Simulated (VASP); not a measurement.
Here is a VASP 6.6.1 calculation.

File INCAR:

```
PREC = Accurate ; ENCUT = 520
EDIFF = 1E-7 ; ISMEAR = -1
SIGMA = 0.1 ; LREAL = False
LASPH = True ; NELM = 150
ALGO = Fast ; ISIF = 2
LWAVE = False ; LCHARG = False
ISPIN = 2 ; MAGMOM = 0 0 0 0
LORBIT = 11 ; LMAXMIX = 6
LDAU = True ; LDAUTYPE = 2
LDAUL = -1 -1 -1 3 ; LDAUU = 0 0 0 3.12
LDAUJ = 0 0 0 0 ; LDAUPRINT = 1
GGA = RE ; NBANDS = 33
```

Contents of KPOINTS:

```
Automatic mesh
0
Gamma
  5 5 4
  0 0.5 0.5
```

File POSCAR:

```
YbGeBH
1.0
    1.9681710000      3.4782240000     -0.0632520000
   -1.9306250000      3.4565470000     -0.0448000000
   -0.0213350000     -0.0721320000      4.2759650000
B H Ge Yb
1 1 1 1
Direct
    0.6502150000      0.6881860000      0.5493520000
    0.6887940000      0.6817220000      0.9175710000
    0.3523700000      0.3465350000      0.4504580000
    0.9879120000      0.0042550000      0.0235580000
```

Potentials or basis: VASP PAW PBE potentials, release 64 (B, H, Ge_d, Yb).

Command:

```bash
$ cat potpaw_PBE.64/B/POTCAR potpaw_PBE.64/H/POTCAR potpaw_PBE.64/Ge_d/POTCAR potpaw_PBE.64/Yb/POTCAR > POTCAR
$ mpirun -np 1 vasp_std > vasp.out
```

(1) Predict the pressure.

(2) Predict the band gap on the k mesh.

(3) Estimate the largest force.

Results:

(1) -9.1 GPa.

(2) none (metal or under the smearing width).

(3) 1.943 eV/Å.

Caveat: the k mesh is coarse (spacing up to 0.37 Å⁻¹), so the values aren't converged; the PAW data sets were made with another functional, which shifts forces and pressure a little; spin-orbit coupling is left out, which moves the levels of the heavy elements.

Run time: the revPBE+U single point behind this (4 atoms in its input) took 13 min of wall time on one MPI rank of Intel Xeon 6975P-C (Granite Rapids). The host was shared with other jobs, which can slow a run.
